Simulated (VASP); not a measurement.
Data:

```yaml
crystal:
  lattice:
    - [0.00000, 2.21121, 2.21121]
    - [2.21121, 0.00000, 2.21121]
    - [2.21121, 2.21121, 0.00000]
  atoms:
    - { symbol: Ta, position: [0.00000, 0.00000, 0.00000] }
    - { symbol: C, position: [0.50000, 0.50000, 0.50000] }
```

All values below come from r2SCAN meta-GGA, VASP's PBE PAW potentials (set 64) (plane waves; VASP). Numerical set-up: 520 eV cut-off, 14×14×14 Γ-centred mesh, first-order Methfessel-Paxton smearing of 0.10 eV, potentials Ta_pv C.

Unless said otherwise, spin-orbit coupling is left out, though it shifts the bands of the heavy elements here.

Q: What does the run give for the energy per atom (σ→0), pressure, band gap (on the k-mesh) with the smallest direct gap where there is one?

A: 
```
Item                                                         Value
------------------------  ----------------------------------------
band gap (on the k-mesh)  none (metal, semimetal or under 0.01 eV)
energy per atom (σ→0)                              -29.915 eV/atom
pressure                                                 11.06 GPa
```

Total energies compare only between runs with the same potentials, cut-off and functional.

The compound is TaC in the rock salt structure. This cell is one point of a volume scan, at 0.97 of the reference volume. The electron count is odd and the run is not spin-polarised, which forces a metal.
